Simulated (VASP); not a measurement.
## Cd4Hg2P5 (a cell with a defect): single point with LDA

Crystal: Cd4Hg2P5 (a cell with a defect).

```
CELL_PARAMETERS angstrom
3.95062 4.45798 0.01282
3.96781 -4.47317 -0.02302
1.23808 -0.03080 -7.11489
ATOMIC_POSITIONS crystal
Cd 0.16520 0.84130 0.01480
Cd 0.86054 0.13494 0.49975
Cd 0.67063 0.36746 0.94469
Cd 0.35906 0.63009 0.43039
P 0.19174 0.10309 0.67785
P 0.08523 0.18244 0.19516
P 0.05701 0.45302 0.95940
P 0.40234 0.34719 0.23758
P 0.33517 0.41640 0.74965
Hg 0.58735 0.85963 0.94747
Hg 0.84548 0.62223 0.45544
```

The cell was built by a generator and needn't be a form met in nature.

```
Program                : VASP 6.6.1
Task                   : single point
Functional             : LDA
Potentials or basis    : VASP PAW LDA potentials, release 64 (Cd, P, Hg)
Cutoff                 : 520 eV
k mesh                 : 3 × 3 × 2
Occupations            : fermi-dirac, width 0.1 eV
Spin                   : no spin polarisation
Dipole correction      : no
Further INCAR settings : ALGO = Normal; EDIFF = 1e-06; NBANDS = 60
```

| Item | Value |
| --- | --- |
| Pressure | 2.7 GPa |
| Largest force | 2.445 eV/Å |
| Band gap on the k mesh | none (metal or under the smearing width) |

Forces in eV/Å, atoms in the order of the input:
```
Cd  -0.705 -2.310 -0.384
Cd  -0.618 -0.712 -0.769
Cd  -1.246 -0.886  0.558
Cd   0.778 -1.386 -0.469
P   -0.555  1.261 -0.228
P   -0.019 -0.041  1.453
P    0.309  0.845 -0.400
P    0.173  1.808 -0.050
P   -0.131 -0.123 -0.168
Hg   1.720  1.528  0.499
Hg   0.295  0.015 -0.044
```

Stress tensor (GPa, compression positive):
```
 2.57  2.19 -1.64
 2.19  1.94  1.50
-1.64  1.50  3.71
```

Levels at points of the mesh, in eV from the Fermi level:
| k point | band 44 | band 45 | band 46 | band 47 | band 48 | band 49 | band 50 | band 51 | band 52 | band 53 |
| --- | --- | --- | --- | --- | --- | --- | --- | --- | --- | --- |
| (0.00, 0.00, 0.00) | -2.33 | -1.82 | -1.51 | -1.08 | -0.82 | -0.29 | 0.31 | 0.57 | 0.94 | 1.63 |
| (0.00, 0.00, 0.50) | -2.15 | -1.97 | -1.37 | -1.08 | -0.55 | 0.12 | 0.22 | 0.65 | 1.10 | 1.56 |

It took 2.4 min on 1 thread of Intel(R) Xeon(R) 6975P-C (Granite Rapids), with other jobs on the host, peak memory 0.32 GiB.

Caveat: the k mesh is coarse (spacing up to 0.44 Å⁻¹), so the values aren't converged. The run has no spin-orbit coupling, so splittings on Hg are missing.
